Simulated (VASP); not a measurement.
```xyz
2
Lattice="0.0000 3.6293 3.6293 3.6293 0.0000 3.6293 3.6293 3.6293 0.0000" Properties=species:S:1:pos:R:3 pbc="T T T"
K      0.0000     0.0000     0.0000
I      3.6293     3.6293     3.6293
```

Method: PBE GGA, VASP's PBE PAW potentials (set 64) (plane waves; VASP). Run with 520 eV cut-off, 7×7×7 Γ-centred mesh, Gaussian smearing of 0.050 eV, potentials K_sv I.

Question: The job: KI (rock salt), 2 atoms, PBE, static run, 520 eV, 7×7×7 Γ-centred mesh. Roughly how much core time does it take on a busy server core?

Answer: About 20 core-seconds (one run on a shared machine, a rough figure). It had 20 irreducible k-points, 12 bands, up to 2637 plane waves and 14 electronic steps.

The compound is KI in the rock salt structure. This cell is one point of a volume scan, at 1.03 of the reference volume.
